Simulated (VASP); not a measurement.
# Al32Ga (a cell with a defect) in VASP: a series of runs

The runs below take Al32Ga (a cell with a defect) through single point, with LDA.

Program: VASP 6.6.1. These are calculated values, not measurements. Logs are shortened: lines on timing, memory, paths and dates and some standing lists are left out, and cuts for length are marked.

## 1. The cell of the first run

The cell holds a defect, 33 atoms: a = 8.100 Å, b = 8.100 Å, c = 8.100 Å, α = 90.00°, β = 90.00°, γ = 90.00°.

## 2. Single point, LDA

The input, INCAR:

```
SYSTEM = Al32Ga
PREC = Accurate
ENCUT = 520
EDIFF = 1E-7
ISMEAR = 0
SIGMA = 0.05
LREAL = Auto
LASPH = .TRUE.
NELM = 80
ALGO = Normal
ISIF = 2
LWAVE = .FALSE.
LCHARG = .TRUE.
LELF = .TRUE.
LVHAR = .TRUE.
NBANDS = 76
```

The input, KPOINTS:

```
regular mesh
0
G
  2 2 2
  0 0 0
```

The input, POSCAR:

```
Al32Ga
1.0
    8.1000000000      0.0000000000      0.0000000000
    0.0000000000      8.1000000000      0.0000000000
    0.0000000000      0.0000000000      8.1000000000
Al Ga
32 1
Direct
    0.4953417284     -0.0210187654      0.0001916049
    0.7253746914      0.2454244444      0.0001958025
    0.7468461728     -0.0005709877      0.2536685185
   -0.0020233333     -0.0275911111      0.0000627160
    0.3479418519      0.2550135802      0.0001876543
    0.5204087654      0.5224876543      0.0002560494
    0.7381659259      0.7714200000      0.0002682716
    0.2502390123     -0.0016914815      0.2519466667
    0.5086840741      0.2489370370      0.2715828395
    0.7450739506      0.5040313580      0.2628592593
    0.4980276543     -0.0058248148      0.5002279012
    0.7432349383      0.2490007407      0.5003030864
    0.7468745679     -0.0005490123      0.7468079012
   -0.0337618519      0.5553767901      0.0001787654
    0.2482434568      0.7434882716      0.0002528395
   -0.0081714815      0.2443539506      0.2943786420
    0.2452325926      0.4929112346      0.2434724691
    0.4954085185      0.7485617284      0.2539404938
   -0.0007000000     -0.0125756790      0.5002554321
    0.2535513580      0.2487516049      0.5002655556
    0.4900702469      0.5038762963      0.5002193827
    0.7467303704      0.7522601235      0.5002637037
    0.2503314815     -0.0019165432      0.7483718519
    0.5086058025      0.2489040741      0.7288676543
    0.7451248148      0.5039135802      0.7376948148
    0.0000311111      0.7523450617      0.2592320988
    0.0043351852      0.5077623457      0.5002788889
    0.2481291358      0.7485838272      0.5002118519
   -0.0080922222      0.2442600000      0.7064787654
    0.2453617284      0.4931723457      0.7568143210
    0.4954991358      0.7485392593      0.7465130864
    0.0000141975      0.7523118519      0.7411637037
    0.0547704938      0.2740917284      0.0005414815
```

Potentials or basis: VASP PAW LDA potentials, release 64 (Al, Ga_d).

The run is started by

```sh
$ cat potpaw_LDA.64/Al/POTCAR potpaw_LDA.64/Ga_d/POTCAR > POTCAR
$ mpirun -np 1 vasp_std > vasp.out
```

OUTCAR:

```text
SYSTEM = Al32Ga
   PREC = Accurate
   ENCUT = 520
   EDIFF = 1E-7
   ISMEAR = 0
   LREAL = Auto
   LASPH = .TRUE.
   NELM = 80
   ISIF = 2

 ion  position               nearest neighbor table
   1  0.495  0.979  0.000-   5 2.53   7 2.59  15 2.76  31 2.78  18 2.78  23 2.85   8 2.85   2 2.85
                            13 2.90   3 2.90  24 3.10   9 3.10
   2  0.725  0.245  0.000-  33 2.68   6 2.79   9 2.81  24 2.81   1 2.85  13 2.87   3 2.87  25 2.99
                            10 2.99   5 3.06   4 3.13  14 3.18  29 3.21  16 3.22
   3  0.747  0.999  0.254-   7 2.76   9 2.80  16 2.83  22 2.83  11 2.84  12 2.84  19 2.86  26 2.87
                             2 2.87  18 2.88   1 2.90   4 2.90
   4  0.998  0.972  0.000-  33 2.49   7 2.66  15 2.75  32 2.75  26 2.75  23 2.89   8 2.90  13 2.90
                             3 2.90   2 3.13  29 3.24  16 3.25
   5  0.348  0.255  0.000-  33 2.38   1 2.53  24 2.55   9 2.56   6 2.58  17 2.88  30 2.88   8 3.02
                            23 3.02   2 3.06
   6  0.520  0.522  0.000-   5 2.58   7 2.68  18 2.76  31 2.76   2 2.79  10 2.80  25 2.80  15 2.84
                            17 2.98  30 2.98   9 3.12  24 3.12
   7  0.738  0.771  0.000-  14 2.54   1 2.59   4 2.66   6 2.68   3 2.76  13 2.76  31 2.85  18 2.85
                            26 2.99  32 2.99  10 3.04  25 3.04
   8  0.250  0.998  0.252-  18 2.83  11 2.84  26 2.84   1 2.85  28 2.85  20 2.86  19 2.86   4 2.90
                            15 2.90  16 2.91   9 2.92   5 3.02
   9  0.509  0.249  0.272-   5 2.56  12 2.65  11 2.77  20 2.78  21 2.78   3 2.80   2 2.81  10 2.82
                            17 2.92   8 2.92   1 3.10   6 3.12
  10  0.745  0.504  0.263-  22 2.78   6 2.80  14 2.81   9 2.82  21 2.82  12 2.82  18 2.83  27 2.85
                            26 2.88  16 2.91   2 2.99   7 3.04
  11  0.498  0.994  0.500-  24 2.77   9 2.77  22 2.81  18 2.82  31 2.82   3 2.84  13 2.84  28 2.84
                            23 2.84   8 2.84  20 2.86  12 2.86
  12  0.743  0.249  0.500-  16 2.61  29 2.62  24 2.65   9 2.65  25 2.82  10 2.82  13 2.84   3 2.84
                            11 2.86  21 2.91  19 2.96  27 2.98
  13  0.747  0.999  0.747-   7 2.76  24 2.80  29 2.82  22 2.83  11 2.84  12 2.84  19 2.86   2 2.87
                            32 2.87  31 2.88   1 2.90   4 2.90
  14  0.966  0.555  0.000-  33 2.39   7 2.54  32 2.65  26 2.65  15 2.75  25 2.81  10 2.81  17 3.04
                            30 3.04   2 3.18
  15  0.248  0.743  0.000-  14 2.75   4 2.75   1 2.76  30 2.83  17 2.83   6 2.84  18 2.87  31 2.87
                            23 2.90   8 2.90  26 2.91  32 2.91
  16  0.992  0.244  0.294-  33 2.45  12 2.61  19 2.67  20 2.70  27 2.71   3 2.83  17 2.90   8 2.91
                            10 2.91   2 3.22   4 3.25  29 3.34
  17  0.245  0.493  0.243-  15 2.83  27 2.85  20 2.87  21 2.88   5 2.88  26 2.89  18 2.90  16 2.90
                             9 2.92  28 2.93   6 2.98  14 3.04  33 3.06
  18  0.495  0.749  0.254-   6 2.76   1 2.78  21 2.81  11 2.82  28 2.83  10 2.83   8 2.83   7 2.85
                            22 2.85  15 2.87   3 2.88  17 2.90
  19  0.999  0.987  0.500-  16 2.67  29 2.67  32 2.73  26 2.73  28 2.79  22 2.80  13 2.86   3 2.86
                            23 2.86   8 2.86  20 2.95  12 2.96
  20  0.254  0.249  0.500-  16 2.70  29 2.70  24 2.77   9 2.78  21 2.82   8 2.86  23 2.86  11 2.86
                            17 2.87  30 2.87  27 2.91  19 2.95
  21  0.490  0.504  0.500-   9 2.78  24 2.78  28 2.79  31 2.81  18 2.81  20 2.82  10 2.82  25 2.82
                            30 2.87  17 2.88  22 2.89  12 2.91
  22  0.747  0.752  0.500-  10 2.78  25 2.78  19 2.80  11 2.81  13 2.83   3 2.83  32 2.83  26 2.83
                            31 2.85  18 2.85  27 2.88  21 2.89
  23  0.250  0.998  0.748-  31 2.83  11 2.84  32 2.84   1 2.85  28 2.85  20 2.86  19 2.86   4 2.89
                            15 2.90  29 2.91  24 2.92   5 3.02
  24  0.509  0.249  0.729-   5 2.55  12 2.65  11 2.77  20 2.77  21 2.78  13 2.80   2 2.81  25 2.82
                            30 2.92  23 2.92   1 3.10   6 3.12
  25  0.745  0.504  0.738-  22 2.78   6 2.80  14 2.81  24 2.82  12 2.82  21 2.82  31 2.83  27 2.85
                            32 2.88  29 2.91   2 2.99   7 3.04
  26  0.000  0.752  0.259-  14 2.65  19 2.73   4 2.75  27 2.78  28 2.80  22 2.83   8 2.84   3 2.87
                            10 2.88  17 2.89  15 2.91   7 2.99
  27  0.004  0.508  0.500-  16 2.71  29 2.71  28 2.78  32 2.78  26 2.78  25 2.85  10 2.85  30 2.85
                            17 2.85  22 2.88  20 2.91  12 2.98
  28  0.248  0.749  0.500-  27 2.78  21 2.79  19 2.79  32 2.80  26 2.80  18 2.83  31 2.83  11 2.84
                            23 2.85   8 2.85  30 2.93  17 2.93
  29  0.992  0.244  0.706-  33 2.45  12 2.62  19 2.67  20 2.70  27 2.71  13 2.82  30 2.91  23 2.91
                            25 2.91   2 3.21   4 3.24  16 3.34
  30  0.245  0.493  0.757-  15 2.83  27 2.85  20 2.87  21 2.87   5 2.88  32 2.89  31 2.90  29 2.91
                            24 2.92  28 2.93   6 2.98  14 3.04  33 3.07
  31  0.495  0.749  0.747-   6 2.76   1 2.78  21 2.81  11 2.82  28 2.83  25 2.83  23 2.83  22 2.85
                             7 2.85  15 2.87  13 2.88  30 2.90
  32  0.000  0.752  0.741-  14 2.65  19 2.73   4 2.75  27 2.78  28 2.80  22 2.83  23 2.84  13 2.87
                            25 2.88  30 2.89  15 2.91   7 2.99
  33  0.055  0.274  0.001-   5 2.38  14 2.39  16 2.45  29 2.45   4 2.49   2 2.68  17 3.06  30 3.07

  LATTYP: Found a simple cubic cell.
 ALAT       =     8.1000000000

  Lattice vectors:

 A1 = (   8.1000000000,   0.0000000000,   0.0000000000)
 A2 = (   0.0000000000,   8.1000000000,   0.0000000000)
 A3 = (   0.0000000000,   0.0000000000,   8.1000000000)

Analysis of symmetry for initial positions (statically):
=====================================================================
 Subroutine PRICEL returns:
[... 127 lines left out ...]
     0.000000000  0.000000000  0.061728395     0.000000000  0.000000000  0.500000000

  Length of vectors
     0.061728395  0.061728395  0.061728395

  Shift w.r.t. Gamma in fractional coordinates (k-lattice)
     0.000000000  0.000000000  0.000000000

 Subroutine IBZKPT returns following result:
 ===========================================

 Found      8 irreducible k-points:

 Following reciprocal coordinates:
            Coordinates               Weight
  0.000000  0.000000  0.000000      1.000000
  0.500000  0.000000  0.000000      1.000000
  0.000000  0.500000  0.000000      1.000000
  0.000000  0.000000  0.500000      1.000000
  0.500000  0.500000  0.000000      1.000000
  0.000000  0.500000  0.500000      1.000000
  0.500000  0.000000  0.500000      1.000000
  0.500000  0.500000  0.500000      1.000000
   k-points           NKPTS =      8   k-points in BZ     NKDIM =      8   number of bands    NBANDS=     76
   number of dos      NEDOS =    301   number of ions     NIONS =     33
   total plane-waves  NPLWV = 216000
   dimension x,y,z NGX =    60 NGY =   60 NGZ =   60
   dimension x,y,z NGXF=   120 NGYF=  120 NGZF=  120
   ions per type =              32   1
   NGX,Y,Z   is equivalent  to a cutoff of  12.31, 12.31, 12.31 a.u.
   NGXF,Y,Z  is equivalent  to a cutoff of  24.63, 24.63, 24.63 a.u.
 SYSTEM =  Al32Ga
   PREC   = accura    normal or accurate (medium, high low for compatibility)
   ISTART =      0    job   : 0-new  1-cont  2-samecut
   ICHARG =      2    charge: 1-file 2-atom 10-const
   ISPIN  =      1    spin polarized calculation?
   LNONCOLLINEAR =      F non collinear calculations
   LSORBIT =      F    spin-orbit coupling
   LASPH  =      T    aspherical Exc in radial PAW
   ENCUT  =  520.0 eV  38.22 Ry    6.18 a.u.  15.06 15.06 15.06*2*pi/ulx,y,z
   NELM   =     80;   NELMIN=  2; NELMDL= -5     # of ELM steps
   EDIFF  = 0.1E-06   stopping-criterion for ELM
   LREAL  =      T    real-space projection
   EDIFFG = 0.1E-05   stopping-criterion for IOM
   NSW    =      0    number of steps for IOM
   IBRION =     -1    ionic relax: 0-MD 1-quasi-New 2-CG
   NFREE  =      0    steps in history (QN), initial steepest desc. (CG)
   ISIF   =      2    stress and relaxation
   ISYM   =      2    0-nonsym 1-usesym 2-fastsym
   POTIM  = 0.5000    time-step for ionic-motion
   TEBEG  =    0.0;   TEEND  =   0.0 temperature during run
   PSTRESS=    0.0 pullay stress
   NELECT =     109.0000    total number of electrons
   NUPDOWN=      -1.0000    fix difference up-down
   EMIN   =  10.00;   EMAX   =-10.00  energy-range for DOS
   EFERMI =   0.00;   METHOD = LEGACY
   ISMEAR =     0;   SIGMA  =   0.05  broadening in eV -4-tet -1-fermi 0-gaus
   EFERMI_NEDOS =   21; number of points for ismear=-14 and -15
   IALGO  =     38    algorithm
   IMIX   =      4    mixing-type and parameters
     AMIX     =   0.40;   BMIX     =  1.00
     AMIX_MAG =   1.60;   BMIX_MAG =  1.00
  volume/ion in A,a.u.               =      16.10       108.68
  Fermi-wavevector in a.u.,A,eV,Ry     =   0.965455  1.824445 12.682033  0.932103
  Thomas-Fermi vector in A             =   2.095173
   LORBIT       =      0    0 simple, 1 ext, 2 COOP (PROOUT), +10 PAW based schemes
   GGA     = CA    functional components
   LHFCALC =     F    Hartree Fock is set to
   AEXX    =    0.0000 exact exchange contribution
   IVDW    =     0    specifies the selected vdW correction
   LEPSILON=     F    determine dielectric tensor
   LRPA    =     F    only Hartree local field effects (RPA)
 non-spin polarized calculation
 Gauss-broadening in eV      SIGMA  =   0.05
  energy-cutoff  :      520.00
  volume of cell :      531.44
 maximum number of plane-waves:     14400
   NGX = 31   NGY = 31   NGZ = 31

 number of electron     109.0000008 magnetization

 Free energy of the ion-electron system (eV)
  ---------------------------------------------------
  ext. energy  EPLUGINS =         0.00000000
  ---------------------------------------------------
  free energy    TOTEN  =      -136.38736844 eV

  energy without entropy =     -136.37030026  energy(sigma->0) =     -136.37883435

 E-fermi :   7.6474     XC(G=0): -10.4712

 val. band max:        7.6437785036   @ k =   0.0000   0.5000   0.0000
 cond. band min:       7.6498658864   @ k =   0.5000   0.5000   0.5000
 fundamental gap:      0.0060873828
 Fermi energy:         7.6473828924

 k-point     1 :       0.0000    0.0000    0.0000
  band No.  band energies     occupation
      1      -7.3673      2.00000
      2      -7.3544      2.00000
      3      -7.2821      2.00000
      4      -7.2771      2.00000
      5      -7.2709      2.00000
      6      -3.3399      2.00000
[... 541 lines left out ...]
     65      10.8894      0.00000
     66      10.9644      0.00000
 [bands above 66 left out]

------------------------ aborting loop because EDIFF is reached ----------------------------------------

  FORCE on cell =-STRESS in cart. coord.  units (eV):
  Direction    XX          YY          ZZ          XY          YZ          ZX
  --------------------------------------------------------------------------------------
  -------------------------------------------------------------------------------------
  Total        4.1179879      2.8259758      1.4418895     -0.9009139      0.0100896     -0.0074027
  in kB       12.4148248      8.5196933      4.3469788     -2.7160566      0.0304178     -0.0223174
  external PRESSURE =       8.4271656 kB  Pullay stress =       0.0000000 kB

 VOLUME and BASIS-vectors are now :
 -----------------------------------------------------------------------------
  energy-cutoff  :      520.00
  volume of cell :      531.44
      direct lattice vectors                 reciprocal lattice vectors
     8.100000000  0.000000000  0.000000000     0.123456790  0.000000000  0.000000000
     0.000000000  8.100000000  0.000000000     0.000000000  0.123456790  0.000000000
     0.000000000  0.000000000  8.100000000     0.000000000  0.000000000  0.123456790

 POSITION                                       TOTAL-FORCE (eV/Angst)
 -----------------------------------------------------------------------------------
      4.01227      7.92975      0.00155         0.048988      0.075183      0.000650
      5.87554      1.98794      0.00159        -0.021936      0.043455      0.000543
      6.04945      8.09537      2.05471         0.001742     -0.003863     -0.014049
      8.08361      7.87651      0.00051        -0.029186     -0.113222      0.001832
      2.81833      2.06561      0.00152        -0.139751      0.006481     -0.000151
      4.21531      4.23215      0.00207        -0.051892     -0.049470      0.000013
[... 25 lines left out ...]
      0.00011      6.09373      6.00343         0.013258      0.010433     -0.026915
      0.44364      2.22014      0.00439        -0.176379     -0.132693     -0.003766
 -----------------------------------------------------------------------------------
    total drift:                                0.001302     -0.000323     -0.002908

  FREE ENERGIE OF THE ION-ELECTRON SYSTEM (eV)
  ---------------------------------------------------
  free  energy   TOTEN  =      -136.3873684420 eV

  energy  without entropy=     -136.3703002625  energy(sigma->0) =     -136.37883435
```

It took 6.3 min on 1 thread of AMD EPYC 7R13 (Zen 3), shared host; peak memory 0.46 GiB.

Results:

- Free energy: -136.3874 eV
- Pressure: 0.8 GPa
- Largest force: 0.227 eV/Å
- Band gap on the k mesh: zero (an odd number of electrons rules out a gap without spin polarisation)

Forces in eV/Å, atoms in the order of the input:
```
Al   0.049  0.075  0.001
Al  -0.022  0.043  0.001
Al   0.002 -0.004 -0.014
Al  -0.029 -0.113  0.002
Al  -0.140  0.006  0.000
Al  -0.052 -0.049  0.000
Al  -0.035 -0.093 -0.001
Al   0.000  0.000 -0.007
Al   0.008  0.014 -0.057
Al   0.015  0.013 -0.059
Al   0.006  0.020 -0.001
Al  -0.039  0.026  0.001
Al   0.002 -0.004  0.015
Al   0.212  0.082  0.000
Al   0.052  0.039  0.001
Al   0.013  0.004  0.065
Al  -0.010  0.005 -0.010
Al   0.001  0.006 -0.014
Al   0.001 -0.004  0.000
Al   0.039  0.019  0.001
Al   0.028 -0.013  0.000
Al   0.002 -0.011  0.000
Al   0.000  0.004  0.007
Al   0.009  0.015  0.056
Al   0.014  0.014  0.058
Al   0.015  0.011  0.027
Al  -0.008  0.013  0.001
Al   0.022 -0.014 -0.002
Al   0.014  0.009 -0.066
Al  -0.010  0.000  0.012
Al   0.004  0.005  0.016
Al   0.013  0.010 -0.027
Ga  -0.176 -0.133 -0.004
```

Caveat: the k points lie up to 0.39 Å⁻¹ apart, too coarse for converged energies and pressures of a metal.

(Continued in part 2 of 2.)
